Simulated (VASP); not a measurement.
# GaN in VASP: notebook, part 2 of 2

VASP 6.6.1. The steps go on from the part before.

### Step 3. Work function, LDA

The input, INCAR:

```
SYSTEM = GaN
  PREC = Accurate
  ENCUT = 520
  EDIFF = 1E-7
  ISMEAR = 0
  SIGMA = 0.02
  LREAL = .FALSE.
  LASPH = .TRUE.
  NELM = 80
  ALGO = Normal
  ISIF = 2
  LWAVE = .FALSE.
  LCHARG = .TRUE.
  GGA = CA
  LELF = .TRUE.
  LVHAR = .TRUE.
  LVACPOTAV = .TRUE.
```

The input, KPOINTS:

```
regular mesh
0
G
  8 6 1
  0 0 0
```

The input, POSCAR:

```
GaN
1.0
    3.1890000000      0.0000000000      0.0000000000
    0.0000000000      5.1850000000      0.0000000000
    0.0000000000      0.0000000000     23.2058500000
Ga N
8 8
Direct
    0.0000000000      0.9724030000      0.3100430000
    0.5000000000      0.5081620000      0.3340890000
    0.5000000000      0.0010822000      0.4214520000
    0.0000000000      0.5061560000      0.4585350000
    0.0000000000      0.0061560000      0.5414650000
    0.5000000000      0.5010820000      0.5785480000
    0.5000000000      0.0081616000      0.6659110000
    0.0000000000      0.4724030000      0.6899570000
    0.5000000000      0.1312190000      0.3383920000
    0.0000000000      0.6247020000      0.2979650000
    0.0000000000      0.1271700000      0.4601860000
    0.5000000000      0.6251050000      0.4187030000
    0.5000000000      0.1251050000      0.5812970000
    0.0000000000      0.6271700000      0.5398140000
    0.0000000000      0.1247020000      0.7020350000
    0.5000000000      0.6312190000      0.6616080000
```

Potentials or basis: VASP PAW LDA potentials, release 64 (Ga_d, N).

Run with:

```
$ cat potpaw_LDA.64/Ga_d/POTCAR potpaw_LDA.64/N/POTCAR > POTCAR
$ mpirun -np 1 vasp_std > vasp.out
```

OUTCAR:

```text
SYSTEM = GaN
   PREC = Accurate
   ENCUT = 520
   EDIFF = 1E-7
   ISMEAR = 0
   LREAL = .FALSE.
   LASPH = .TRUE.
   NELM = 80
   ISIF = 2
   GGA = CA

 ion  position               nearest neighbor table
   1  0.000  0.972  0.310-  10 1.82   9 1.91   9 1.91
   2  0.500  0.508  0.334-  10 1.90  10 1.90   9 1.96  12 2.06
   3  0.500  0.001  0.421-  11 1.94  11 1.94  12 1.95   9 2.04
   4  0.000  0.506  0.459-  12 1.94  12 1.94  11 1.97  14 1.99
   5  0.000  0.006  0.541-  13 1.94  13 1.94  14 1.97  11 1.99
   6  0.500  0.501  0.579-  14 1.94  14 1.94  13 1.95  16 2.04
   7  0.500  0.008  0.666-  15 1.90  15 1.90  16 1.96  13 2.06
   8  0.000  0.472  0.690-  15 1.82  16 1.91  16 1.91
   9  0.500  0.131  0.338-   1 1.91   1 1.91   2 1.96   3 2.04
  10  0.000  0.625  0.298-   1 1.82   2 1.90   2 1.90
  11  0.000  0.127  0.460-   3 1.94   3 1.94   4 1.97   5 1.99
  12  0.500  0.625  0.419-   4 1.94   4 1.94   3 1.95   2 2.06
  13  0.500  0.125  0.581-   5 1.94   5 1.94   6 1.95   7 2.06
  14  0.000  0.627  0.540-   6 1.94   6 1.94   5 1.97   4 1.99
  15  0.000  0.125  0.702-   8 1.82   7 1.90   7 1.90
  16  0.500  0.631  0.662-   8 1.91   8 1.91   7 1.96   6 2.04

  LATTYP: Found a simple orthorhombic cell.
 ALAT       =     3.1890000000
 B/A-ratio  =     1.6259015365
 C/A-ratio  =     7.2768422703

  Lattice vectors:

 A1 = (   3.1890000000,   0.0000000000,   0.0000000000)
 A2 = (   0.0000000000,   5.1850000000,   0.0000000000)
 A3 = (   0.0000000000,   0.0000000000,  23.2058500000)

Analysis of symmetry for initial positions (statically):
=====================================================================
 Subroutine PRICEL returns:
 Original cell was already a primitive cell.

 Routine SETGRP: Setting up the symmetry group for a
 simple orthorhombic supercell.

 Subroutine GETGRP returns: Found  4 space group operations
 (whereof  2 operations were pure point group operations)
 out of a pool of  8 trial point group operations.

The static configuration has the point symmetry C_1h.
 The point group associated with its full space group is C_2v.

Analysis of symmetry for dynamics (positions and initial velocities):
[... 164 lines left out ...]
   LEPSILON=     F    determine dielectric tensor
   LRPA    =     F    only Hartree local field effects (RPA)
 non-spin polarized calculation
 Gauss-broadening in eV      SIGMA  =   0.02
  energy-cutoff  :      520.00
  volume of cell :      383.71
 maximum number of plane-waves:     10384
 NGX is ok and might be reduce to    24
   NGX = 11   NGY = 19   NGZ = 87

 number of electron     143.9999999 magnetization

 Free energy of the ion-electron system (eV)
  ---------------------------------------------------
  ext. energy  EPLUGINS =         0.00000000
  ---------------------------------------------------
  free energy    TOTEN  =      -107.46010772 eV

  energy without entropy =     -107.46010772  energy(sigma->0) =     -107.46010772

 E-fermi :  -0.6078     XC(G=0):  -6.4288

 val. band max:       -0.7180208778   @ k =   0.0000   0.0000   0.0000
 cond. band min:       0.7663294576   @ k =   0.0000   0.0000   0.0000
 fundamental gap:      1.4843503354
 Fermi energy:        -0.6077749589

 k-point     1 :       0.0000    0.0000    0.0000
  band No.  band energies     occupation
      1     -16.5646      2.00000
      2     -16.4415      2.00000
      3     -16.1536      2.00000
      4     -15.8650      2.00000
      5     -15.6935      2.00000
      6     -15.6457      2.00000
[... 1729 lines left out ...]
     83       6.6021      0.00000
     84       6.6024      0.00000
 [bands above 84 left out]

------------------------ aborting loop because EDIFF is reached ----------------------------------------

  FORCE on cell =-STRESS in cart. coord.  units (eV):
  Direction    XX          YY          ZZ          XY          YZ          ZX
  --------------------------------------------------------------------------------------
  -------------------------------------------------------------------------------------
  Total       -5.4479610     -5.4791301     -9.5697451      0.0000000      0.0000000      0.0000000
  in kB      -22.7480309    -22.8781778    -39.9585935      0.0000000      0.0000000      0.0000000
  external PRESSURE =     -28.5282674 kB  Pullay stress =       0.0000000 kB

 VOLUME and BASIS-vectors are now :
 -----------------------------------------------------------------------------
  energy-cutoff  :      520.00
  volume of cell :      383.71
      direct lattice vectors                 reciprocal lattice vectors
     3.189000000  0.000000000  0.000000000     0.313577924  0.000000000  0.000000000
     0.000000000  5.185000000  0.000000000     0.000000000  0.192864031  0.000000000
     0.000000000  0.000000000 23.205850000     0.000000000  0.000000000  0.043092582

 POSITION                                       TOTAL-FORCE (eV/Angst)
 -----------------------------------------------------------------------------------
      0.00000      5.04191      7.19481         0.000000     -0.133127      0.367902
      1.59450      2.63482      7.75282         0.000000     -0.005345      0.024769
      1.59450      0.00561      9.78015         0.000000     -0.008742      0.011693
      0.00000      2.62442     10.64069         0.000000     -0.012548     -0.013559
      0.00000      0.03192     12.56516         0.000000     -0.012548      0.013559
      1.59450      2.59811     13.42570         0.000000     -0.008742     -0.011693
[... 8 lines left out ...]
      0.00000      0.64658     16.29132         0.000000      0.202641     -0.574886
      1.59450      3.27287     15.35318         0.000000     -0.082168     -0.058022
 -----------------------------------------------------------------------------------
    total drift:                                0.000000     -0.000681     -0.000038

  FREE ENERGIE OF THE ION-ELECTRON SYSTEM (eV)
  ---------------------------------------------------
  free  energy   TOTEN  =      -107.4601077155 eV

  energy  without entropy=     -107.4601077155  energy(sigma->0) =     -107.46010772
```

OSZICAR:

```text
N       E                     dE             d eps       ncg     rms          rms(c)
DAV:   1     0.194148892090E+04    0.19415E+04   -0.65265E+04  3936   0.243E+03
DAV:   2     0.404032042968E+03   -0.15375E+04   -0.14579E+04  3488   0.735E+02
DAV:   3    -0.612966969654E+02   -0.46533E+03   -0.44468E+03  4616   0.257E+02
[... 20 lines left out ...]
DAV:  24    -0.107460102751E+03   -0.11452E-04   -0.10953E-06  3900   0.607E-03    0.395E-04
DAV:  25    -0.107460105431E+03   -0.26804E-05   -0.18115E-07  2770   0.393E-03    0.217E-04
DAV:  26    -0.107460107553E+03   -0.21217E-05   -0.12315E-07  2536   0.208E-03    0.171E-04
DAV:  27    -0.107460107681E+03   -0.12851E-06   -0.19984E-08  2512   0.131E-03    0.956E-05
DAV:  28    -0.107460107715E+03   -0.34186E-07   -0.88068E-09  2326   0.984E-04
   1 F= -.10746011E+03 E0= -.10746011E+03  d E =-.149623E-16
```

stdout:

```text
POSCAR found type information on POSCAR GaN
 POSCAR found :  2 types and      16 ions
 scaLAPACK will be used
 LDA part: xc-table for (Slater(with rela. corr.)+CA(PZ))
 , standard interpolation
 POSCAR, INCAR and KPOINTS ok, starting setup
 FFT: planning ... GRIDC
 FFT: planning ... GRID_SOFT
 FFT: planning ... GRID
 WAVECAR not read
 entering main loop
```

It took 18 min on 1 thread of Intel Xeon Platinum 8488C (Sapphire Rapids), shared host; peak memory 0.61 GiB.

Results:

```yaml
Free_energy: -107.4601 eV
Largest_force: 0.610 eV/Å
Band_gap_on_the_k_mesh: 1.48 eV, direct
```

Forces on the atoms (eV/Å):
```
Ga   0.000 -0.133  0.368
Ga   0.000 -0.005  0.025
Ga   0.000 -0.009  0.012
Ga   0.000 -0.013 -0.014
Ga   0.000 -0.013  0.014
Ga   0.000 -0.009 -0.012
Ga   0.000 -0.005 -0.025
Ga   0.000 -0.133 -0.368
N    0.000 -0.082  0.058
N    0.000  0.203  0.575
N    0.000 -0.003 -0.017
N    0.000  0.043  0.054
N    0.000  0.043 -0.054
N    0.000 -0.003  0.017
N    0.000  0.203 -0.575
N    0.000 -0.082 -0.058
```

Levels at points of the mesh, in eV from the valence-band top:
```tsv
k point	band 68	band 69	band 70	band 71	band 72	band 73	band 74	band 75	band 76	band 77
(0.00, 0.00, 0.00)	-0.43	-0.26	-0.13	-0.10	0.00	1.48	2.21	3.55	4.34	4.65
(0.50, 0.00, 0.00)	-1.71	-1.64	-1.16	-0.51	-0.49	3.24	3.24	5.11	5.34	5.38
(0.00, 0.50, 0.00)	-1.08	-0.52	-0.52	-0.20	-0.20	2.91	2.91	4.23	4.23	4.55
(0.50, 0.50, 0.00)	-1.71	-1.68	-1.68	-0.43	-0.43	3.12	3.12	4.48	4.48	4.80
```
